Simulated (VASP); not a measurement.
A convergence study with VASP on BN (space group no. 216 when undisturbed): the number of bands is varied, all else stays as given below, so the limit is that of these other settings. One atom is moved off its site, so that forces are finite.

```xyz
2
Lattice="0.0000 1.7985 1.7985 1.7985 0.0000 1.7985 1.7985 1.7985 0.0000" Properties=species:S:1:pos:R:3 pbc="T T T"
B      0.0289     0.0289     0.0289
N      0.8992     0.8992     0.8992
```

Method: PBE GGA, VASP's PBE PAW potentials (set 64) (plane waves; VASP 6.6.1). The last row used: 400 eV cut-off, 12×12×12 Γ-centred mesh, Fermi-Dirac smearing of 0.020 eV, potentials B N.

```tsv
setting	pressure (GPa)	irreducible k-points
NBANDS = 4	3.58	189
NBANDS = 5	3.57	189
NBANDS = 6	3.57	189
NBANDS = 7	3.57	189
NBANDS = 8	3.57	189
NBANDS = 10	3.58	189
NBANDS = 14	3.58	189
NBANDS = 20	3.57	189
NBANDS = 36	3.57	189
```

VASP warned of too few bands at NBANDS = 4.

Left out are rungs that failed or repeat a setting and relaxations that didn't move; long series are thinned to 24 rows.

The structure is zinc-blende BN with the B atom moved off its site, which lowers the space group from no. 216 to no. 160. The lattice itself keeps its cubic shape and was not relaxed at this level. The warning at NBANDS = 4 arises because only the four filled valence bands are then present; in this insulator, adding empty bands hardly changes the pressure.
